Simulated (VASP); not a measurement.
# InAs2N in VASP: single point with PBE

Aim: the single point of InAs2N with PBE.

Program: VASP 6.6.1. These are calculated values, not measurements. Logs are shortened: lines on timing, memory, paths and dates and some standing lists are left out, and cuts for length are marked.

## 1. The cell of the first run

The cell holds a slab with vacuum, 4 atoms: a = 3.595 Å, b = 3.595 Å, c = 32.200 Å, α = 90.00°, β = 90.00°, γ = 120.00°.

## 2. Single point, PBE

The input, INCAR:

```
ALGO = Normal
DIPOL = 0.5 0.5 0.489
EDIFF = 1E-6
ENCUT = 520
GGA = PE
GGA_COMPAT = False
IDIPOL = 3
ISIF = 2
ISMEAR = 0
LASPH = True
LCHARG = False
LDIPOL = True
LREAL = False
LUSENCCL = False
LWAVE = False
NBANDS = 22
NELM = 120
NELMDL = -8
PREC = Accurate
SIGMA = 0.01
```

The input, KPOINTS:

```
k-points
0
Gamma
  6 6 1
```

The input, POSCAR:

```
InAs2N
1.0
    3.5950239159      0.0000000000      0.0000000000
   -1.7975119579      3.1133820383      0.0000000000
    0.0000000000      0.0000000000     32.2000000000
In N As
1 1 2
Direct
    0.3333333333      0.6666666667      0.4299389368
    0.6666666667      0.3333333333      0.4299907422
    0.0000000000      0.0000000000      0.5700610632
    0.3333333333      0.6666666667      0.5273251659
```

Potentials or basis: VASP PAW PBE potentials, release 64 (In_d, N, As).

On the command line:

```
cat potpaw_PBE.64/In_d/POTCAR potpaw_PBE.64/N/POTCAR potpaw_PBE.64/As/POTCAR > POTCAR
mpirun -np 1 vasp_std > vasp.out
```

OUTCAR:

```text
EDIFF = 1E-6
   ENCUT = 520
   GGA = PE
   ISIF = 2
   ISMEAR = 0
   LASPH = True
   LREAL = False
   NELM = 120
   NELMDL = -8
   PREC = Accurate

 ion  position               nearest neighbor table
   1  0.333  0.667  0.430-   2 2.08   2 2.08   2 2.08   4 3.14
   2  0.667  0.333  0.430-   1 2.08   1 2.08   1 2.08
   3  0.000  0.000  0.570-   4 2.49   4 2.49   4 2.49
   4  0.333  0.667  0.527-   3 2.49   3 2.49   3 2.49   1 3.14

  LATTYP: Found a hexagonal cell.
 ALAT       =     3.5950239159
 C/A-ratio  =     8.9568249762

  Lattice vectors:

 A1 = (   3.5950239159,   0.0000000000,   0.0000000000)
 A2 = (  -1.7975119579,   3.1133820383,   0.0000000000)
 A3 = (   0.0000000000,   0.0000000000,  32.2000000000)

Analysis of symmetry for initial positions (statically):
=====================================================================
 Subroutine PRICEL returns:
 Original cell was already a primitive cell.

 Routine SETGRP: Setting up the symmetry group for a
 hexagonal supercell.

 Subroutine GETGRP returns: Found  6 space group operations
 (whereof  6 operations were pure point group operations)
 out of a pool of 24 trial point group operations.

The static configuration has the point symmetry C_3v.

Analysis of symmetry for dynamics (positions and initial velocities):
=====================================================================
 Subroutine PRICEL returns:
 Original cell was already a primitive cell.

 Routine SETGRP: Setting up the symmetry group for a
 hexagonal supercell.

 Subroutine GETGRP returns: Found  6 space group operations
 (whereof  6 operations were pure point group operations)
 out of a pool of 24 trial point group operations.

The dynamic configuration has the point symmetry C_3v.

 Subroutine INISYM returns: Found  6 space group operations
 (whereof  6 operations are pure point group operations),
 and found     1 'primitive' translations

----------------------------------------------------------------------------------------

                                     Primitive cell

  volume of cell :     360.4044

  direct lattice vectors                    reciprocal lattice vectors
     3.595023916  0.000000000  0.000000000     0.278162266  0.160597059 -0.000000000
    -1.797511958  3.113382038  0.000000000     0.000000000  0.321194119  0.000000000
     0.000000000  0.000000000 32.200000000     0.000000000 -0.000000000  0.031055901

  length of vectors
     3.595023916  3.595023916 32.200000000     0.321194119  0.321194119  0.031055901

  position of ions in fractional coordinates (direct lattice)
     0.333333333  0.666666667  0.429938937
     0.666666667  0.333333333  0.429990742
     0.000000000  0.000000000  0.570061063
     0.333333333  0.666666667  0.527325166

  ion indices of the primitive-cell ions
   primitive index   ion index
                 1           1
                 2           2
                 3           3
                 4           4

----------------------------------------------------------------------------------------

 KPOINTS: k-points

Automatic generation of k-mesh.
 Grid dimensions read from file:
 generate k-points for:    6    6    1

 Generating k-lattice:

  Cartesian coordinates                     Fractional coordinates (reciprocal lattice)
     0.046360378  0.026766177 -0.000000000     0.166666667  0.000000000  0.000000000
     0.000000000  0.053532353  0.000000000     0.000000000  0.166666667  0.000000000
     0.000000000 -0.000000000  0.031055901     0.000000000  0.000000000  1.000000000

  Length of vectors
     0.053532353  0.053532353  0.031055901

  Shift w.r.t. Gamma in fractional coordinates (k-lattice)
     0.000000000  0.000000000  0.000000000

 Subroutine IBZKPT returns following result:
 ===========================================

 Found      7 irreducible k-points:

 Following reciprocal coordinates:
            Coordinates               Weight
  0.000000  0.000000  0.000000      1.000000
  0.166667  0.000000  0.000000      6.000000
  0.333333  0.000000  0.000000      6.000000
  0.500000  0.000000  0.000000      3.000000
  0.166667  0.166667  0.000000      6.000000
  0.333333  0.166667  0.000000     12.000000
  0.333333  0.333333  0.000000      2.000000
   k-points           NKPTS =      7   k-points in BZ     NKDIM =      7   number of bands    NBANDS=     22
   number of dos      NEDOS =    301   number of ions     NIONS =      4
   total plane-waves  NPLWV = 188160
   dimension x,y,z NGX =    28 NGY =   28 NGZ =  240
   dimension x,y,z NGXF=    56 NGYF=   56 NGZF=  480
   ions per type =               1   1   2
   NGX,Y,Z   is equivalent  to a cutoff of  12.95, 12.95, 12.39 a.u.
   NGXF,Y,Z  is equivalent  to a cutoff of  25.90, 25.90, 24.78 a.u.
 SYSTEM =  unknown system
   PREC   = accura    normal or accurate (medium, high low for compatibility)
   ISTART =      0    job   : 0-new  1-cont  2-samecut
   ICHARG =      2    charge: 1-file 2-atom 10-const
   ISPIN  =      1    spin polarized calculation?
   LNONCOLLINEAR =      F non collinear calculations
   LSORBIT =      F    spin-orbit coupling
   LASPH  =      T    aspherical Exc in radial PAW
   ENCUT  =  520.0 eV  38.22 Ry    6.18 a.u.   6.68  6.68 59.87*2*pi/ulx,y,z
   NELM   =    120;   NELMIN=  2; NELMDL= -8     # of ELM steps
   EDIFF  = 0.1E-05   stopping-criterion for ELM
   LREAL  =      F    real-space projection
   EDIFFG = 0.1E-04   stopping-criterion for IOM
   NSW    =      0    number of steps for IOM
   IBRION =     -1    ionic relax: 0-MD 1-quasi-New 2-CG
   NFREE  =      0    steps in history (QN), initial steepest desc. (CG)
   ISIF   =      2    stress and relaxation
   ISYM   =      2    0-nonsym 1-usesym 2-fastsym
   POTIM  = 0.5000    time-step for ionic-motion
   TEBEG  =    0.0;   TEEND  =   0.0 temperature during run
   PSTRESS=    0.0 pullay stress
   NELECT =      28.0000    total number of electrons
   NUPDOWN=      -1.0000    fix difference up-down
   EMIN   =  10.00;   EMAX   =-10.00  energy-range for DOS
   EFERMI =   0.00;   METHOD = LEGACY
   ISMEAR =     0;   SIGMA  =   0.01  broadening in eV -4-tet -1-fermi 0-gaus
   EFERMI_NEDOS =   21; number of points for ismear=-14 and -15
   IALGO  =     38    algorithm
   IMIX   =      4    mixing-type and parameters
     AMIX     =   0.40;   BMIX     =  1.00
     AMIX_MAG =   1.60;   BMIX_MAG =  1.00
  volume/ion in A,a.u.               =      90.10       608.03
  Fermi-wavevector in a.u.,A,eV,Ry     =   0.698550  1.320068  6.639263  0.487972
  Thomas-Fermi vector in A             =   1.782184
   LORBIT       =      0    0 simple, 1 ext, 2 COOP (PROOUT), +10 PAW based schemes
   GGA     = PE    functional components
   LHFCALC =     F    Hartree Fock is set to
   AEXX    =    0.0000 exact exchange contribution
   IVDW    =     0    specifies the selected vdW correction
   LEPSILON=     F    determine dielectric tensor
   LRPA    =     F    only Hartree local field effects (RPA)
 non-spin polarized calculation
 Gauss-broadening in eV      SIGMA  =   0.01
  energy-cutoff  :      520.00
  volume of cell :      360.40
 maximum number of plane-waves:      9791
 NGX is ok and might be reduce to    28
   NGX = 13   NGY = 13   NGZ =119

 dipolmoment           0.000000      0.000000      0.000042 electrons x Angstroem

 number of electron      27.9999998 magnetization

 dipolmoment           0.000000      0.000000     -0.006398 electrons x Angstroem

 Free energy of the ion-electron system (eV)
  ---------------------------------------------------
  ext. energy  EPLUGINS =         0.00000000
  ---------------------------------------------------
  free energy    TOTEN  =       -19.19115945 eV

  energy without entropy =      -19.19115945  energy(sigma->0) =      -19.19115945

 E-fermi :  -2.6730     XC(G=0):  -2.6266

 val. band max:       -2.7775960397   @ k =   0.0000   0.0000   0.0000
 cond. band min:      -1.8475250888   @ k =   0.0000   0.0000   0.0000
 fundamental gap:      0.9300709509
 Fermi energy:        -2.6729845292

 k-point     1 :       0.0000    0.0000    0.0000
  band No.  band energies     occupation
      1     -17.4037      2.00000
      2     -16.8741      2.00000
      3     -16.0198      2.00000
      4     -16.0198      2.00000
      5     -15.7569      2.00000
      6     -15.7569      2.00000
[... 14 lines left out ...]
     21       2.1717      0.00000
     22       2.4980      0.00000

 k-point     2 :       0.1667    0.0000    0.0000
  band No.  band energies     occupation
      1     -17.3246      2.00000
      2     -16.5086      2.00000
      3     -16.0262      2.00000
      4     -15.9381      2.00000
      5     -15.7905      2.00000
      6     -15.7625      2.00000
[... 14 lines left out ...]
     21       2.5994      0.00000
     22       2.9027      0.00000

 k-point     3 :       0.3333    0.0000    0.0000
  band No.  band energies     occupation
      1     -17.2277      2.00000
      2     -15.9956      2.00000
      3     -15.8572      2.00000
      4     -15.7737      2.00000
      5     -15.7671      2.00000
      6     -15.4491      2.00000
[... 14 lines left out ...]
     21       3.8112      0.00000
     22       3.9575      0.00000

 k-point     4 :       0.5000    0.0000    0.0000
  band No.  band energies     occupation
      1     -17.2095      2.00000
      2     -15.9457      2.00000
      3     -15.8883      2.00000
      4     -15.7793      2.00000
      5     -15.6774      2.00000
      6     -14.4111      2.00000
[... 14 lines left out ...]
     21       4.3814      0.00000
     22       5.2154      0.00000

 k-point     5 :       0.1667    0.1667    0.0000
  band No.  band energies     occupation
      1     -17.2345      2.00000
      2     -16.0428      2.00000
      3     -15.8415      2.00000
      4     -15.8158      2.00000
      5     -15.7771      2.00000
      6     -15.7600      2.00000
[... 14 lines left out ...]
     21       3.4292      0.00000
     22       3.5357      0.00000

 k-point     6 :       0.3333    0.1667    0.0000
  band No.  band energies     occupation
      1     -17.1760      2.00000
      2     -15.9924      2.00000
      3     -15.8734      2.00000
      4     -15.7945      2.00000
      5     -15.7045      2.00000
      6     -14.5313      2.00000
[... 14 lines left out ...]
     21       4.4510      0.00000
     22       4.8158      0.00000

 k-point     7 :       0.3333    0.3333    0.0000
  band No.  band energies     occupation
      1     -17.1333      2.00000
      2     -16.0054      2.00000
      3     -15.8668      2.00000
      4     -15.8198      2.00000
      5     -15.7032      2.00000
      6     -13.3250      2.00000
[... 14 lines left out ...]
     21       4.8525      0.00000
     22       5.1028      0.00000

------------------------ aborting loop because EDIFF is reached ----------------------------------------

 vacuum level on the upper side and lower side of the slab       (xc-potential included)        -0.057         0.044

  FORCE on cell =-STRESS in cart. coord.  units (eV):
  Direction    XX          YY          ZZ          XY          YZ          ZX
  --------------------------------------------------------------------------------------
  -------------------------------------------------------------------------------------
  Total        0.9945578      0.9945578      0.6295440      0.0000000      0.0000000      0.0000000
  in kB        4.4213058      4.4213058      2.7986371      0.0000000      0.0000000      0.0000000
  external PRESSURE =       3.8804163 kB  Pullay stress =       0.0000000 kB

 VOLUME and BASIS-vectors are now :
 -----------------------------------------------------------------------------
  energy-cutoff  :      520.00
  volume of cell :      360.40
      direct lattice vectors                 reciprocal lattice vectors
     3.595023916  0.000000000  0.000000000     0.278162266  0.160597059 -0.000000000
    -1.797511958  3.113382038  0.000000000     0.000000000  0.321194119  0.000000000
     0.000000000  0.000000000 32.200000000     0.000000000 -0.000000000  0.031055901

 POSITION                                       TOTAL-FORCE (eV/Angst)
 -----------------------------------------------------------------------------------
     -0.00000      2.07559     13.84403         0.000000      0.000000     -0.095704
      1.79751      1.03779     13.84570         0.000000     -0.000000     -0.039269
      0.00000      0.00000     18.35597        -0.000000      0.000000      0.166752
     -0.00000      2.07559     16.97987        -0.000000      0.000000     -0.031779
 -----------------------------------------------------------------------------------
    total drift:                               -0.000002      0.000001      0.000168

  FREE ENERGIE OF THE ION-ELECTRON SYSTEM (eV)
  ---------------------------------------------------
  free  energy   TOTEN  =       -19.1911594500 eV

  energy  without entropy=      -19.1911594500  energy(sigma->0) =      -19.19115945

 vacuum level on the upper side and lower side of the slab         2.065         2.169
```

It took 44 s on 1 × NVIDIA H100 80GB with 1 thread of AMD EPYC 7R13 (Zen 3), shared host; peak memory 1.4 GiB.

What came out:

| Item | Value |
| --- | --- |
| Free energy | -19.1912 eV |
| Largest force | 0.167 eV/Å |
| Band gap on the k mesh | 0.93 eV |

Forces in eV/Å, atoms in the order of the input:
```
In   0.000  0.000 -0.096
N    0.000  0.000 -0.039
As   0.000  0.000  0.167
As   0.000  0.000 -0.032
```

Levels at points of the mesh, in eV from the valence-band top:
| k point | band 11 | band 12 | band 13 | band 14 | band 15 | band 16 | band 17 | band 18 |
| --- | --- | --- | --- | --- | --- | --- | --- | --- |
| (0.00, 0.00, 0.00) | -0.57 | -0.57 | 0.00 | 0.00 | 0.93 | 1.94 | 3.00 | 3.00 |
| (0.50, 0.00, 0.00) | -2.46 | -2.23 | -1.65 | -0.17 | 1.45 | 2.37 | 4.04 | 4.04 |

Caveat: spin-orbit coupling is left out, which moves the levels of the heavy elements.
